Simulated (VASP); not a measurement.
A run of VASP 6.6.1 is set up as follows.

The input INCAR:

```
ALGO = Normal
EDIFF = 1E-7
ENCUT = 520
GGA = PE
ISIF = 2
ISMEAR = 1
LASPH = True
LCHARG = True
LELF = True
LREAL = False
LVHAR = True
LWAVE = False
NBANDS = 45
NELM = 100
PREC = Accurate
SIGMA = 0.15
```

Contents of KPOINTS:

```
k-points
0
Gamma
  3 3 1
```

File POSCAR:

```
SrB2Ir2
1.0
    6.1159960000      0.0000000000      0.0000000000
   -1.4715790000      5.4336050000      0.0000000000
    0.0000000000      0.0000000000     13.8821790000
Sr B Ir
2 4 4
Direct
    0.7076453741      0.3948570056      0.3089676340
    0.4759736878      0.5617837513      0.0509368882
    0.8076168978      0.9138984155      0.2043854210
    0.8739623568      0.4414253520      0.1171030859
    0.3759598238      0.0909898677      0.1440014568
    0.2866971346      0.5485798103      0.2560793230
    0.6870277871      0.1048589288      0.0893292760
    0.1073108916      0.2495652518      0.1777470958
    0.5016943143      0.8619553685      0.2542614528
    0.0679212176      0.7390666050      0.1795331266
```

Potentials or basis: VASP PAW PBE potentials, release 64 (Sr_sv, B, Ir).

Command:

```sh
$ cat potpaw_PBE.64/Sr_sv/POTCAR potpaw_PBE.64/B/POTCAR potpaw_PBE.64/Ir/POTCAR > POTCAR
$ mpirun -np 1 vasp_std > vasp.out
```

(1) Estimate the largest force.

(2) What does it give for the band gap on the k mesh?

Answers

(1) 2.000 eV/Å.

(2) none (metal or under the smearing width).

Caveat: the k mesh is coarse (spacing up to 0.39 Å⁻¹), so the values aren't converged.

Time and hardware: the PBE single point behind this (10 atoms in its input) took 1.9 min of wall time on one MPI rank of Intel Xeon 6975P-C (Granite Rapids). The host was shared with other jobs, which can slow a run.
